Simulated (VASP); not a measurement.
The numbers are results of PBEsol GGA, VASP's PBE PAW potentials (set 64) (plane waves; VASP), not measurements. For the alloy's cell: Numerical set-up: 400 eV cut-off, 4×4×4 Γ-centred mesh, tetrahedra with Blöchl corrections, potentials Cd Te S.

```csv
end member,E (eV/atom),V (Å³/atom),gap (eV)
CdS (zinc blende),-3.4060,24.72,1.01
CdTe (zinc blende),-2.7442,34.08,0.66
```

An ordered cell with a fraction 0.50 of the second end member relaxes to

```cif
data_Cd4S2Te2
_chemical_formula_sum 'Cd4 Te2 S2'
_space_group_name_H-M_alt 'P 1'
_space_group_IT_number 1
_cell_length_a 6.16896
_cell_length_b 6.16896
_cell_length_c 6.12980
_cell_angle_alpha 90.000
_cell_angle_beta 90.000
_cell_angle_gamma 90.000
loop_
_space_group_symop_operation_xyz
  'x, y, z'
loop_
_atom_site_label
_atom_site_type_symbol
_atom_site_fract_x
_atom_site_fract_y
_atom_site_fract_z
_atom_site_occupancy
Cd1 Cd 0.00000 0.00000 0.97055 1
Cd2 Cd 0.50000 0.50000 0.97055 1
Cd3 Cd 0.50000 0.00000 0.52945 1
Cd4 Cd 0.00000 0.50000 0.52945 1
Te1 Te 0.25000 0.25000 0.25000 1
Te2 Te 0.75000 0.75000 0.25000 1
S1 S 0.75000 0.25000 0.75000 1
S2 S 0.25000 0.75000 0.75000 1
```

Unless said otherwise, spin-orbit coupling is left out, though it shifts the bands of the heavy elements here.

Problem. Estimate the mixing energy, the deviation from a linear volume and the gap.

Solution. Its energy is -3.0375 eV/atom, so the mixing energy is 38 meV/atom. The volume of 29.16 Å³/atom lies -0.8 % from the linear mean. The cell is gapped, 0.44 eV.
